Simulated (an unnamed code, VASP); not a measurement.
# Mo2C: VASP beside the unnamed code

The input INCAR:

```
PREC = Accurate ; ENCUT = 520
EDIFF = 1E-7 ; ISMEAR = 0
SIGMA = 0.1 ; LREAL = F
LASPH = T ; NELM = 100
ALGO = Fast ; ISIF = 2
LWAVE = F ; LCHARG = F
LDIPOL = T ; IDIPOL = 3
DIPOL = 0.5 0.5 0.256 ; GGA = PE
IVDW = 12 ; NBANDS = 23
```

Contents of KPOINTS:

```
Automatic mesh
0
Gamma
  12 12 1
```

File POSCAR:

```
Mo2C
1.0
    2.8837299939      0.0000000000      0.0000000000
   -1.4418649969      2.4973834324      0.0000000000
    0.0000000000      0.0000000000     22.5975465397
Mo C
2 1
Direct
    0.3333333333      0.6666666667      0.3119264854
    0.6666666667      0.3333333333      0.1991366626
    0.0000000000      0.0000000000      0.2555315740
```

Input for the unnamed code:

```yaml
crystal:
  lattice:
    - [2.8837299939, 0.0, 0.0]
    - [-1.4418649969, 2.4973834324, 0.0]
    - [0.0, 0.0, 22.5975465397]
  atoms:
    - { symbol: Mo, position: [0.3333333333, 0.6666666667, 0.3119264854] }
    - { symbol: Mo, position: [0.6666666667, 0.3333333333, 0.1991366626] }
    - { symbol: C, position: [0.0, 0.0, 0.255531574] }
basis:
  ecutwfc: 420
kpoints:
  mp_grid: { grid: [12, 12, 1] }
hamiltonian:
  xc: pbe
  dispersion: d3bj
scf:
  occupations: { method: gaussian, width: 0.1 }
output:
  forces: true
  eigenvalues: true
efield:
  axis: 3
  dipole_correction: true
  ramp_width: 0.04
```

Alike in both runs: task single point; functional PBE; dispersion D3(BJ); k mesh 12 × 12 × 1; occupations gaussian, width 0.1 eV; no spin polarisation.

|  | VASP | unnamed code |
| --- | --- | --- |
| version | VASP 6.6.1 | unnamed code |
| potentials or method | VASP PAW PBE potentials, release 64 (Mo_sv, C) | scalar-relativistic, plane waves, PAW |
| plane-wave cutoff (eV) | 520 | 420 |
| valence electrons in the cell | 32 | 32 |

```tsv
	VASP	unnamed code	unnamed code less VASP
gap on the k mesh at the Fermi level (eV)	none	none	-
rms of the force components (eV/Å)	0.025	0.012	-0.0132
work function, face that differs most (eV)	4.96	4.97	+0.013
```

Atom by atom the forces differ by 0.013 eV/Å (rms over components). A gap of «none» marks a metal or a gap that the smearing closes.
